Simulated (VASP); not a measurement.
# TmAl2 (P6/mmm) in VASP: a series of runs, part 2 of 2

VASP 6.6.1. Earlier steps stand in the parts before.

**3. Single point, PBEsol, collinear spin, ferromagnetic start (volume scaled by 0.980)**

File INCAR:

```
PREC = Accurate ; ENCUT = 520
EDIFF = 1E-6 ; ISMEAR = 0
SIGMA = 0.05 ; LREAL = False
LASPH = True ; NELM = 150
ALGO = Normal ; ISIF = 2
LWAVE = False ; LCHARG = False
ISPIN = 2 ; MAGMOM = 1.47 0 0
LORBIT = 11 ; LMAXMIX = 6
GGA = PS ; NBANDS = 26
```

File KPOINTS:

```
Automatic mesh
0
Gamma
  10 10 8
```

File POSCAR:

```
TmAl2
1.0
    4.5478633161      0.0000000000      0.0000000000
   -2.2739316580      3.9385651647      0.0000000000
    0.0000000000      0.0000000000      3.2990983162
Tm Al
1 2
Direct
    0.0000000000      0.0000000000      0.0000000000
    0.3333333333      0.6666666667      0.5000000000
    0.6666666667      0.3333333333      0.5000000000
```

Potentials or basis: VASP PAW PBE potentials, release 64 (Tm, Al).

Run with:

```sh
$ cat potpaw_PBE.64/Tm/POTCAR potpaw_PBE.64/Al/POTCAR > POTCAR
$ mpirun -np 1 vasp_std > vasp.out
```

OUTCAR:

```text
PREC = Accurate
   ENCUT = 520
   EDIFF = 1E-6
   ISMEAR = 0
   LREAL = False
   LASPH = True
   NELM = 150
   ISIF = 2
   ISPIN = 2
   LORBIT = 11
   GGA = PS

 ion  position               nearest neighbor table
   1  0.000  0.000  0.000-   2 3.10   3 3.10   2 3.10   3 3.10   2 3.10   2 3.10   3 3.10   3 3.10
                             3 3.10   3 3.10   2 3.10   2 3.10
   2  0.333  0.667  0.500-   3 2.63   3 2.63   3 2.63   1 3.10   1 3.10   1 3.10   1 3.10   1 3.10
                             1 3.10
   3  0.667  0.333  0.500-   2 2.63   2 2.63   2 2.63   1 3.10   1 3.10   1 3.10   1 3.10   1 3.10
                             1 3.10

  LATTYP: Found a hexagonal cell.
 ALAT       =     4.5478633161
 C/A-ratio  =     0.7254172096

  Lattice vectors:

 A1 = (   4.5478633161,   0.0000000000,   0.0000000000)
 A2 = (  -2.2739316580,   3.9385651647,   0.0000000000)
 A3 = (   0.0000000000,   0.0000000000,   3.2990983162)

Analysis of symmetry for initial positions (statically):
=====================================================================
 Subroutine PRICEL returns:
 Original cell was already a primitive cell.

 Routine SETGRP: Setting up the symmetry group for a
 hexagonal supercell.

 Subroutine GETGRP returns: Found 24 space group operations
 (whereof 24 operations were pure point group operations)
 out of a pool of 24 trial point group operations.

The static configuration has the point symmetry D_6h.

Analysis of symmetry for dynamics (positions and initial velocities):
=====================================================================
 Subroutine PRICEL returns:
 Original cell was already a primitive cell.

 Routine SETGRP: Setting up the symmetry group for a
 hexagonal supercell.

 Subroutine GETGRP returns: Found 24 space group operations
 (whereof 24 operations were pure point group operations)
 out of a pool of 24 trial point group operations.

[... 157 lines left out ...]
 Free energy of the ion-electron system (eV)
  ---------------------------------------------------
  ext. energy  EPLUGINS =         0.00000000
  ---------------------------------------------------
  free energy    TOTEN  =       -13.79100242 eV

  energy without entropy =      -13.77847017  energy(sigma->0) =      -13.78473630

 E-fermi :   5.1510     XC(G=0): -10.6463

 val. band max:        5.1462324716   @ k =   0.1000   0.1000   0.1250
 cond. band min:       5.1518738331   @ k =   0.2000  -0.0000   0.5000
 fundamental gap:      0.0056413615
 Fermi energy:         5.1509913810

 spin component 1

 k-point     1 :       0.0000    0.0000    0.0000
  band No.  band energies     occupation
      1     -44.9320      1.00000
      2     -18.1509      1.00000
      3     -18.1509      1.00000
      4     -17.8270      1.00000
      5      -3.7140      1.00000
      6       3.2476      1.00000
[... 685 lines left out ...]
     25      14.7487      0.00000
     26      15.9674      0.00000

 [... further k-points ...]

 spin component 2

 k-point     1 :       0.0000    0.0000    0.0000
  band No.  band energies     occupation
      1     -44.3560      1.00000
      2     -17.7635      1.00000
      3     -17.7635      1.00000
      4     -17.4289      1.00000
      5      -3.7301      1.00000
      6       3.2464      1.00000
[... 685 lines left out ...]
     25      14.7947      0.00000
     26      15.9855      0.00000

 [... further k-points ...]
[... 5 lines left out ...]
  --------------------------------------------------------------------------------------
  -------------------------------------------------------------------------------------
  Total        0.5871623      0.5871623      0.5531421      0.0000000     -0.0000000     -0.0000000
  in kB       15.9194484     15.9194484     14.9970760      0.0000000     -0.0000000     -0.0000000
  external PRESSURE =      15.6119909 kB  Pullay stress =       0.0000000 kB

 VOLUME and BASIS-vectors are now :
 -----------------------------------------------------------------------------
  energy-cutoff  :      520.00
  volume of cell :       59.09
      direct lattice vectors                 reciprocal lattice vectors
     4.547863316  0.000000000  0.000000000     0.219883477  0.126949785  0.000000000
    -2.273931658  3.938565165  0.000000000     0.000000000  0.253899570  0.000000000
     0.000000000  0.000000000  3.299098316     0.000000000  0.000000000  0.303113125

 POSITION                                       TOTAL-FORCE (eV/Angst)
 -----------------------------------------------------------------------------------
      0.00000      0.00000      0.00000        -0.000000      0.000000      0.000000
     -0.00000      2.62571      1.64955         0.000000      0.000000      0.000000
      2.27393      1.31286      1.64955        -0.000000     -0.000000      0.000000
 -----------------------------------------------------------------------------------
    total drift:                               -0.000000     -0.000000      0.000000

  FREE ENERGIE OF THE ION-ELECTRON SYSTEM (eV)
  ---------------------------------------------------
  free  energy   TOTEN  =       -13.7910024183 eV

  energy  without entropy=      -13.7784701718  energy(sigma->0) =      -13.78473630

 total charge

# of ion       s       p       d       f       tot
--------------------------------------------------
    1        2.151   5.995   0.560  12.416  21.122
    2        0.425   0.391   0.000   0.000   0.817
    3        0.425   0.391   0.000   0.000   0.817
--------------------------------------------------
tot          3.002   6.778   0.560  12.416  22.756

 magnetization (x)

# of ion       s       p       d       f       tot
--------------------------------------------------
    1        0.001  -0.015  -0.004   1.349   1.330
    2       -0.001  -0.001   0.000   0.000  -0.002
    3       -0.001  -0.001   0.000   0.000  -0.002
--------------------------------------------------
tot         -0.001  -0.018  -0.004   1.349   1.326
```

OSZICAR:

```text
N       E                     dE             d eps       ncg     rms          rms(c)
DAV:   1     0.154758378023E+03    0.15476E+03   -0.94889E+03 10528   0.606E+03
[... 24 lines left out ...]
DAV:  26    -0.137914785175E+02    0.11259E-02   -0.20417E-03 14016   0.869E-01    0.902E-01
DAV:  27    -0.137910142056E+02    0.46431E-03   -0.11953E-03 13280   0.755E-01    0.286E-01
DAV:  28    -0.137910100677E+02    0.41380E-05   -0.68067E-04 14264   0.398E-01    0.325E-01
DAV:  29    -0.137910037079E+02    0.63598E-05   -0.15012E-04 12904   0.356E-01    0.163E-01
DAV:  30    -0.137910042408E+02   -0.53284E-06   -0.14848E-05 13196   0.143E-01    0.740E-02
DAV:  31    -0.137910028064E+02    0.14344E-05   -0.60308E-06  6708   0.522E-02    0.611E-02
DAV:  32    -0.137910024183E+02    0.38807E-06   -0.27929E-06  4770   0.358E-02
   1 F= -.13791002E+02 E0= -.13784736E+02  d E =-.125322E-01  mag=     1.2786
```

stdout:

```text
POSCAR found type information on POSCAR TmAl
 POSCAR found :  2 types and       3 ions
 scaLAPACK will be used
 -----------------------------------------------------------------------------
|                                                                             |
|                                                                             |
|     You enforced a specific xc type in the INCAR file but a different       |
|     I HOPE YOU KNOW WHAT YOU ARE DOING!                                     |
|                                                                             |
 -----------------------------------------------------------------------------

 LDA part: xc-table for (Slater+PW92), standard interpolation
 POSCAR, INCAR and KPOINTS ok, starting setup
 FFT: planning ... GRIDC
 FFT: planning ... GRID_SOFT
 FFT: planning ... GRID
 WAVECAR not read
 entering main loop
```

Wall time 5.6 min (1 thread of AMD EPYC 9R45 (Zen 5), shared host); peak memory 0.32 GiB.

What came out:

* Free energy: -13.7910 eV
* Pressure: 1.6 GPa
* Net moment: 1.28 μB per cell
* Site moments: Tm +1.33; Al -0.00 μB
* Valence electrons inside the program's atomic spheres: Tm 21.12; Al 0.82

Stress tensor (GPa, compression positive):
```
1.59 0.00 0.00
0.00 1.59 0.00
0.00 0.00 1.50
```

Caveat: the magnetic or orbital state may not be the lowest; the PAW data sets were made with another functional, which shifts forces and pressure a little; spin-orbit coupling is left out, which moves the levels of the heavy elements; without U or exact exchange the f levels are misplaced, which can shift volumes. The state reached can hang on the start; a lower one may exist.
